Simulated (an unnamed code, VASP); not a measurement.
## WS2: VASP beside the unnamed code

Wanted: the spread between two codes on one cell, functional and k mesh. The cell is taken from a series of runs on this material, whose earlier steps may have relaxed, scaled, displaced or heated it; both programs get it as it stands.

Program: the unnamed code. Level of theory: plane waves, with VASP 6.6.1 beside it; PBEsol. Results are calculated unless marked as measured.

## 1. The structure

The cell holds 3 atoms: 1 W and 2 S. Its edges and angles: a = 3.146 Å, b = 3.099 Å, c = 30.000 Å, α = 90.0°, β = 90.0°, γ = 120.5°. Vacuum lies along c.

Structure file:

```cif
data_structure
_symmetry_space_group_name_H-M 'P 1'
_symmetry_Int_Tables_number 1
_cell_length_a 3.1458
_cell_length_b 3.0988
_cell_length_c 30.0000
_cell_angle_alpha 90.000
_cell_angle_beta 90.000
_cell_angle_gamma 120.504
_cell_volume 251.97
loop_
_atom_site_label
_atom_site_type_symbol
_atom_site_fract_x
_atom_site_fract_y
_atom_site_fract_z
_atom_site_occupancy
W1 W 0.33246 0.66493 0.33333 1
S2 S 0.66710 0.33420 0.38595 1
S3 S 0.66710 0.33420 0.28072 1
```

## 2. The unnamed code: zone-centre phonons, PBEsol, pair 1

The unnamed code runs on its PAW soft_1 files.

Second derivatives magnify differences that forces hide, and they need a tight electronic threshold.

Input file input.yaml:

```yaml
crystal:
  lattice:
    - [3.1458467052, 0.0, 0.0]
    - [-1.5729233526, 2.6698954998, 0.0]
    - [0.0, 0.0, 30.0]
  atoms:
    - { symbol: W, position: [0.3324625348, 0.6649250696, 0.3333333333] }
    - { symbol: S, position: [0.667102066, 0.3342041319, 0.3859486618] }
    - { symbol: S, position: [0.667102066, 0.3342041319, 0.2807180048] }
  periodic: [true, true, false]
kpoints:
  mp_grid: { grid: [12, 12, 1] }
hamiltonian:
  xc: pbesol
  pseudopotentials: { kind: paw, paw: { folder: soft_1 }, xc_functional: pbe }
scf:
  occupations: { method: fixed }
output:
  eigenvalues: true
phonons:
  method: dfpt
```

Command:

```
dft run input.yaml --threads 4 --pin off --max-ram 16384MiB --backend cpu --events-out ev --progress --plain --runs-dir out
```

Numbers of over 12 decimals in the logs are rounded to 6 here.

The program printed:

```text
zone centre: on kpoints.mp_grid the ground state, and the responses unless they are solved on pairs of k-points, stand on 43 of the mesh's 144 k-points, reduced under 2 symmetry operations, with k and −k counted as one. Each operation leaves every solved displacement unchanged or reverses it
Engine: dft, aarch64-unknown-linux-gnu
Pseudopotentials: kind: paw
Pseudopotential: W, paw, valence charge 14, recommended cutoff 420 eV (normal), soft_1/W.paw
Pseudopotential: S, paw, valence charge 6, recommended cutoff 420 eV (normal), soft_1/S.paw
Functional definition: PBEsol
  exchange = pbesol_x
  correlation = pbesol_c
Crystal: 3 atoms, lattice volume = 251.972 Å³
Basis set: ecut = 420 eV, 4889 PW (Γ), exchange–correlation on 48×48×432 points (8 copies of the dense FFT grid, shifted against one another)
Bands: 17, of which v1, the nominal top of the filled ones, is band 13 counted from 1 (12 counted from 0)
Symmetry: 4 space group operations
k-points: 43 of 144 (irreducible under 2 space group operations, time reversal used)
Non-local potential: W, projectors of the file, l = 0: 3, l = 1: 2, l = 2: 2, l = 3: 1
Non-local potential: S, projectors of the file, l = 0: 2, l = 1: 2, l = 2: 1
PAW form: soft (Blöchl's): semilocal exchange-correlation on the pseudo side does not see the compensation charge
PAW frozen core: W, regenerated for the run's functional, and the local potential with it (the file was generated under x = pbe(κ = 0.804, μ = 0.219515), c = pbe(β = 0.066725))
PAW frozen core: S, regenerated for the run's functional, and the local potential with it (the file was generated under x = pbe(κ = 0.804, μ = 0.219515), c = pbe(β = 0.066725))
PAW one-centre angular grid: W, 590 points (default); XC on 64 Gauss nodes
PAW one-centre angular grid: S, 110 points (default); XC on 64 Gauss nodes
Initial density: superposition of atomic densities (neutral atoms: chi_scale 0, normalization atom)
Initial wavefunctions: pseudopotential atomic-orbital guess
Functional: x = pbesol(κ = 0.804, μ = 0.123457), c = pbesol(β = 0.046)
SCF iter   1: F=—  HF=-12030.499021 eV  |F-HF|=—  |Δ(HF+E_count)|=         —  Δρ=2.04e-2  dr2=1.30e0  ethr=3.10e-3  ⟨swp⟩=7.4  Hψ=5370  notcnv=0  defer=64
preconditioner: auto → none  [insulator: Δε(μ)=2.059 eV  Ē_g=9.199 eV  n_scr=16 (ndim 8)  ℏωp=9.9 eV  f_vac=0.759  ε∞_Penn≈2.2]
SCF iter   2: F=—  HF=-12030.087093 eV  |F-HF|=—  |Δ(HF+E_count)|=   4.12e-1  Δρ=8.12e-3  dr2=1.49e-1  ethr=3.10e-3  ⟨swp⟩=4.3  Hψ=2350  notcnv=0  defer=73
SCF iter   3: F=—  HF=-12030.088393 eV  |F-HF|=—  |Δ(HF+E_count)|=   1.30e-3  Δρ=5.59e-3  dr2=2.19e-1  ethr=5.74e-4  ⟨swp⟩=4.7  Hψ=1803  notcnv=0  defer=83
SCF iter   4: F=—  HF=-12030.059390 eV  |F-HF|=—  |Δ(HF+E_count)|=   2.90e-2  Δρ=3.36e-3  dr2=4.09e-2  ethr=5.74e-4  ⟨swp⟩=4.2  Hψ=1670  notcnv=0  defer=84
SCF iter   5: F=—  HF=-12030.053107 eV  |F-HF|=—  |Δ(HF+E_count)|=   6.28e-3  Δρ=9.92e-4  dr2=4.29e-3  ethr=1.57e-4  ⟨swp⟩=3.2  Hψ=1167  notcnv=0  defer=85
SCF iter   6: F=—  HF=-12030.052700 eV  |F-HF|=—  |Δ(HF+E_count)|=   4.07e-4  Δρ=1.40e-4  dr2=3.01e-5  ethr=1.65e-5  ⟨swp⟩=4.1  Hψ=1679  notcnv=0  defer=86
SCF iter   7: F=—  HF=-12030.052710 eV  |F-HF|=—  |Δ(HF+E_count)|=   1.01e-5  Δρ=4.14e-5  dr2=1.91e-6  ethr=1.16e-7  ⟨swp⟩=4.0  Hψ=1905  notcnv=0  defer=86
SCF iter   8: F=—  HF=-12030.052701 eV  |F-HF|=—  |Δ(HF+E_count)|=   8.68e-6  Δρ=1.14e-5  dr2=6.15e-7  ethr=7.35e-9  ⟨swp⟩=3.6  Hψ=1571  notcnv=0  defer=85
SCF iter   9: F=—  HF=-12030.052701 eV  |F-HF|=—  |Δ(HF+E_count)|=   7.45e-8  Δρ=3.75e-6  dr2=6.60e-8  ethr=2.36e-9  ⟨swp⟩=2.7  Hψ=1244  notcnv=0  defer=85
SCF iter  10: F=—  HF=-12030.052701 eV  |F-HF|=—  |Δ(HF+E_count)|=   1.10e-8  Δρ=3.07e-7  dr2=2.02e-10  ethr=2.54e-10  ⟨swp⟩=3.4  Hψ=1569  notcnv=0  defer=85
SCF iter  11: F=-12030.052701 eV  HF=-12030.052701 eV  |F-HF|=2.55e-11  |Δ(HF+E_count)|=  2.55e-11  Δρ=1.21e-7  dr2=2.68e-11  ethr=1.00e-12  ⟨swp⟩=24.0  Hψ=9990  notcnv=0
SCF 1 converged in 11 iterations: F = -12030.052701 eV  dr2 = 2.68e-11
  greatest PAW one-centre occupation: 0.999 electrons in one spin orbital (limit 2), on the W atom at site 0 (counted from 0), in its partial waves of l = 0
DFPT response loops at Γ: preconditioner auto → none (the input reference at scf.mixing.eps_inf says where Resta's filter doesn't serve); β = 0.50; Broyden in place of MSR1
SCF converged after 11 iterations
Free energy (F): -12030.052701 eV
Harris-Foulkes:  -12030.052701 eV  (|F-HF|=2.55e-11)
Internal energy: -12030.052701 eV  (E = F + TS)
E sigma→0 (E₀):  -12030.052701 eV
Fermi energy:    -5.692555 eV
--- Per-component energies (eV) ---
  E_band       = -622.563440
  E_kinetic    = 636.152215
  E_local      = -45667.579899  (includes V_loc(G=0)·N_el)
  E_nonlocal   = 46.885053
  E_hartree    = 22471.796078
  E_xc         = -443.207795
  E_vxc        = -397.952610  (∫ρ·V_xc dr)
  E_paw        = -9635.798601  (= ΣΔE_a)
  E_vpaw       = -183.660616  (= ΣTr[D̂ρ^β])
  E_aug_tail   = 0.000154  (compensation charges beyond the density's cutoff)
  E_ewald      = 20561.354338
  E_core_change = 0.345757  (= ΣΔE_core)
  E_smearing   = -0.000000  (= −TS)
  E_closure    = -0.000000  (closes the sum)
  Σ components = -12030.052701   (vs F -12030.052701, Δ=0.00e0)
--- Band table (eV; the first three rows and the last of 43) ---
  k-point 0: bands = [... 9 lower, -8.0104, -7.2546, -7.0962, -5.9642, -2.6867, -2.5965, -2.5646, -2.3787]
  k-point 1: bands = [... 9 lower, -8.3333, -7.4631, -6.9923, -5.9914, -2.7230, -2.7150, -2.7086, -2.4498]
  k-point 2: bands = [... 9 lower, -8.1340, -7.9419, -7.0698, -6.1789, -3.2664, -2.9601, -2.7510, -1.9234]
  k-point 42: bands = [... 9 lower, -9.3635, -9.1626, -7.7046, -6.2366, -3.2014, -2.2653, -2.2410, -0.3081]
--- Phonons (Γ-DFPT): 6 representative perturbations + reference, on 43 of 144 k-points (Σ response iterations 27) ---
  k mesh reduced under 2 symmetry operations, with k and −k counted as one. Each operation leaves every solved displacement unchanged or reverses it
  ASR residual: 1.395e-4 → 0.000e0 eV/Å²; symmetrization residual: 5.265e-6 eV/Å²
  ASR residual per site (eV/Å²): 1.39e-4 1.16e-4 1.16e-4
  Γ frequencies (cm⁻¹): 0.00 0.00 0.00 295.89 298.83 356.59 361.18 418.00 442.47
  non-analytic LO–TO correction: not included (Born effective charges unavailable; polar crystals: no LO–TO splitting at Γ)
```

It took 39 s on 4 threads of Arm Neoverse V2, shared host; peak memory 1 GiB.

(Part 1 of 3 ends here.)

[Lines on the potential files, build, host, timing and source positions are cut from VASP's logs without a mark.]

[Logs are printed without paths, hosts, clocks, repeated set-up lines and the standing remarks that a program may print on its own settings, such as how far it seeks lower states.]

[Hosts, paths, dates, database ids (printed as entryN), source tags and the programs' standing remarks are cut or masked in the printed files.]

[VASP runs that did not converge can be left out without a line of their own.]
